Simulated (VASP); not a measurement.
VASP ran on this input.

INCAR:
```
! general
SYSTEM   =  Sn
PREC     =  Accurate
ENCUT    =  400
LREAL    =  .FALSE.
LASPH    =  .TRUE.

! electronic loop
EDIFF    =  1E-6
NELM     =  100
ALGO     =  Normal
LMAXMIX  =  4
LMIXTAU  =  .TRUE.

! smearing
ISMEAR   =  1
SIGMA    =  0.1

! functional
METAGGA  =  R2SCAN

! ions
IBRION   =  2
NSW      =  60
ISIF     =  3
EDIFFG   =  -0.01

! output
LWAVE    =  .FALSE.
LCHARG   =  .FALSE.
```

### POSCAR
```
Sn
1.0
  0.0000000000   3.2823281962   3.2823281962
  3.2823281962   0.0000000000   3.2823281962
  3.2823281962   3.2823281962   0.0000000000
Sn
2
Direct
  0.0000000000   0.0000000000   0.0000000000
  0.2500000000   0.2500000000   0.2500000000
```

File KPOINTS:
```
Automatic mesh
0
Gamma
9 9 9
0 0 0
```

POTCAR, in this order: Sn_d (PBE.64 set). Program: vasp_std.

**Question.** Write an equivalent input for the unnamed code.

**Answer.** One equivalent input (not run):
Unnamed-code input:
```yaml
crystal:
  lattice:
    - [0.0000000, 3.2823282, 3.2823282]
    - [3.2823282, 0.0000000, 3.2823282]
    - [3.2823282, 3.2823282, 0.0000000]
  atoms:
    - { symbol: Sn, position: [0.0000000, 0.0000000, 0.0000000] }
    - { symbol: Sn, position: [0.2500000, 0.2500000, 0.2500000] }
kpoints:
  mp_grid: { grid: [9, 9, 9] }
hamiltonian:
  xc: r2scan
  pseudopotentials: { kind: paw }
scf:
  occupations: { method: methfessel_paxton, width: 0.1 }
  max_iter: 100
relax:
  max_steps: 60
  f_tol: 0.01
  cell: {}
output: { forces: true, stress: true, eigenvalues: true }
```
What does not carry over: each code has its own PAW files, so the cut-off isn't converted (ENCUT is set for VASP's; basis.ecutwfc is left out, and the unnamed code then takes the one that its files recommend); the unnamed code stops its SCF on the density residual and VASP on the energy change (EDIFF).

The compound is Sn in the diamond structure, grey tin, stable below 13 °C. It was relaxed first. The start is the result of an earlier pass.
